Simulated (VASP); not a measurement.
Level of theory: PBEsol GGA, VASP's PBE PAW potentials (set 64) (plane waves; VASP).

Input for VASP

### POSCAR
```
Mn
1.0
  0.0000000000   1.7268455817   1.7268455817
  1.7268455817   0.0000000000   1.7268455817
  1.7268455817   1.7268455817   0.0000000000
Mn
1
Cart
  0.0000000000   0.0000000000   0.0000000000
```

**KPOINTS**
```
K-points
0
gamma
20 20 20
```

**INCAR**
```
SYSTEM = Mn
PREC = Accurate
ENCUT = 400
EDIFF = 1E-7
NELM = 100
ALGO = Normal
LREAL = .FALSE.
LASPH = .TRUE.
ISMEAR = -5
GGA = PS
LMAXMIX = 4
LWAVE = .FALSE.
LCHARG = .TRUE.
LORBIT = 11
NEDOS = 601
ISIF = 2
```

POTCAR, in this order: Mn_pv (PBE.64 set). Program: vasp_std.

Output of the run:

OSZICAR:
```
       N       E                     dE             d eps       ncg     rms          rms(c)
DAV:   1     0.564144276080E+02    0.56414E+02   -0.72093E+03  5354   0.142E+03
DAV:   2    -0.105840022836E+02   -0.66998E+02   -0.64648E+02  5134   0.302E+02
DAV:   3    -0.115195659099E+02   -0.93556E+00   -0.92722E+00  5402   0.442E+01
DAV:   4    -0.115258526392E+02   -0.62867E-02   -0.62857E-02  5478   0.351E+00
DAV:   5    -0.115259477684E+02   -0.95129E-04   -0.95119E-04  5474   0.430E-01    0.147E+01
DAV:   6    -0.973309954294E+01    0.17928E+01   -0.79613E+00  5382   0.534E+01    0.192E+00
DAV:   7    -0.968845727767E+01    0.44642E-01   -0.20612E-01  5256   0.803E+00    0.818E-01
DAV:   8    -0.967513640368E+01    0.13321E-01   -0.51087E-03  5422   0.111E+00    0.195E-01
DAV:   9    -0.967474334066E+01    0.39306E-03   -0.13489E-03  5230   0.698E-01    0.304E-02
DAV:  10    -0.967475465792E+01   -0.11317E-04   -0.84147E-06  5414   0.400E-02    0.972E-03
DAV:  11    -0.967475133481E+01    0.33231E-05   -0.47620E-07  5410   0.104E-02    0.891E-04
DAV:  12    -0.967475139095E+01   -0.56142E-07   -0.13569E-08  2846   0.219E-03
   1 F= -.96747514E+01 E0= -.96747514E+01  d E =0.000000E+00
```

**OUTCAR**
```
------------------------ aborting loop because EDIFF is reached ----------------------------------------
  FORCE on cell =-STRESS in cart. coord.  units (eV):
  Direction    XX          YY          ZZ          XY          YZ          ZX
  --------------------------------------------------------------------------------------
  Total        0.0000090      0.0000090      0.0000090      0.0000000      0.0000000      0.0000000
  in kB        0.0014032      0.0014032      0.0014032      0.0000000      0.0000000      0.0000000
  external PRESSURE =       0.0014032 kB  Pullay stress =       0.0000000 kB
  volume of cell :       10.30
      direct lattice vectors                 reciprocal lattice vectors
     0.000000000  1.726845582  1.726845582    -0.289545287  0.289545287  0.289545287
     1.726845582  0.000000000  1.726845582     0.289545287 -0.289545287  0.289545287
     1.726845582  1.726845582  0.000000000     0.289545287  0.289545287 -0.289545287
 POSITION                                       TOTAL-FORCE (eV/Angst)
 -----------------------------------------------------------------------------------
      0.00000      0.00000      0.00000        -0.000000     -0.000000      0.000000
 -----------------------------------------------------------------------------------
    total drift:                                0.000000      0.000000     -0.000000
  FREE ENERGIE OF THE ION-ELECTRON SYSTEM (eV)
  ---------------------------------------------------
  free  energy   TOTEN  =        -9.6747513910 eV

  energy  without entropy=       -9.6747513910  energy(sigma->0) =       -9.67475139

 total charge

# of ion       s       p       d       tot
------------------------------------------
    1        0.447   6.442   5.188  12.077
```
(Selected blocks of OUTCAR.)

File OUTCAR:
```
 val. band max:       11.0168829273   @ k =  -0.1500   0.2500   0.1000

 cond. band min:      10.9257484392   @ k =  -0.2000   0.1500   0.0000


 Fermi energy:        10.9515959644

 k-point     1 :       0.0000    0.0000    0.0000
  band No.  band energies     occupation
      1     -36.5256      2.00000
      2     -36.5256      2.00000
      3     -36.5256      2.00000
      4       2.4245      2.00000
      5       9.7251      2.00000
      6       9.7251      2.00000
      7       9.7251      2.00000
      8      11.5074      0.00000
      9      11.5074      0.00000
     10      32.6337      0.00000

 k-point     2 :       0.0500    0.0000    0.0000
  band No.  band energies     occupation
      1     -36.5483      2.00000
      2     -36.5285      2.00000
      3     -36.5285      2.00000
      4       2.5349      2.00000
      5       9.6761      2.00000
      6       9.7608      2.00000
      7       9.7608      2.00000
      8      11.4878      0.00000
      9      11.4878      0.00000
     10      32.6544      0.00000

 k-point     3 :       0.1000    0.0000    0.0000
  band No.  band energies     occupation
      1     -36.6129      2.00000
      2     -36.5367      2.00000
      3     -36.5367      2.00000
      4       2.8593      2.00000
      5       9.5417      2.00000
      6       9.8566      2.00000
      7       9.8566      2.00000
      8      11.4424      0.00000
      9      11.4424      0.00000
     10      32.5769      0.00000

 k-point     4 :       0.1500    0.0000    0.0000
  band No.  band energies     occupation
      1     -36.7128      2.00000
      2     -36.5494      2.00000
      3     -36.5494      2.00000
      4       3.3753      2.00000
      5       9.3581      2.00000
      6       9.9735      2.00000
      7       9.9735      2.00000
      8      11.4126      0.00000
      9      11.4126      0.00000
     10      31.7947      0.00000

 k-point     5 :       0.2000    0.0000    0.0000
...
```

For a metal the tetrahedron method with Blöchl corrections gives inexact stress and forces.

The structure was generated: Mn was put into the fcc type (Fm-3m), which need not be its known phase. It was relaxed first, which changed the volume by -10 %. The run is not spin-polarised, so no magnetic state was tried.
